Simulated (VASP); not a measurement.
Level of theory: PBE GGA, VASP's PBE PAW potentials (set 64) (plane waves; VASP 6.6.1).

VASP input:

**POSCAR**
```
CoPt
1.0
  2.6929605581   0.0000000000   0.0000000000
  0.0000000000   2.6929605581   0.0000000000
  0.0000000000   0.0000000000   3.7152499222
Co Pt
1 1
Cart
  0.0000000000   0.0000000000   0.0000000000
  1.3464802790   1.3464802790   1.8576249611
```

INCAR:
```
LORBIT  =  11
LASPH  =  T
ISIF  =  2   ! forces and stress, cell fixed
SYSTEM  =  CoPt
LWAVE  =  F
LMAXMIX  =  6   ! l cut-off of mixed one-centre charges
NEDOS  =  601
LREAL  =  F   ! projection in real space or not
ENCUT  =  400
GGA  =  PE   ! PBE
PREC  =  Accurate
ALGO  =  Normal   ! blocked Davidson
LCHARG  =  T
NELM  =  100
ISMEAR  =  -5   ! tetrahedra, Bloechl
ISPIN  =  2   ! spin-polarised
MAGMOM  =  1.9 0.4
EDIFF  =  1E-7
```

**KPOINTS**
```
Automatic mesh
0
Gamma
15 15 11
0 0 0
```

POTCAR, in this order: Co Pt (PBE.64 set). Program: vasp_std.

For a metal the tetrahedron method with Blöchl corrections gives inexact stress and forces. Unless said otherwise, spin-orbit coupling is left out, though it shifts the bands of the heavy elements here.

Question: What does the run give for the energy per atom (σ→0), cell moment, band gap (on the k-mesh)?

Answer: 
```json
{
 "energy per atom (σ→0)": "-6.656 eV/atom",
 "cell_moment": "2.26 μB",
 "band gap (on the k-mesh)": "none (metal, semimetal or under 0.01 eV)"
}
```

**OSZICAR**
```
...
DAV:  14    -0.133122488022E+02    0.26092E-04   -0.48835E-05 16840   0.921E-02    0.235E-02
DAV:  15    -0.133122486203E+02    0.18191E-06   -0.48052E-06 17528   0.318E-02    0.961E-03
DAV:  16    -0.133122490179E+02   -0.39766E-06   -0.11232E-06 14566   0.189E-02    0.335E-03
DAV:  17    -0.133122480946E+02    0.92332E-06   -0.10124E-07  6678   0.516E-03    0.102E-03
DAV:  18    -0.133122479641E+02    0.13050E-06   -0.29128E-08  6510   0.199E-03    0.640E-04
DAV:  19    -0.133122478152E+02    0.14895E-06   -0.44006E-09  6432   0.116E-03    0.338E-04
DAV:  20    -0.133122478153E+02   -0.12005E-09   -0.16296E-09  6366   0.720E-04
   1 F= -.13312248E+02 E0= -.13312248E+02  d E =0.000000E+00  mag=     2.2557
```

The compound is CoPt in the L1_0 structure. It was relaxed first.
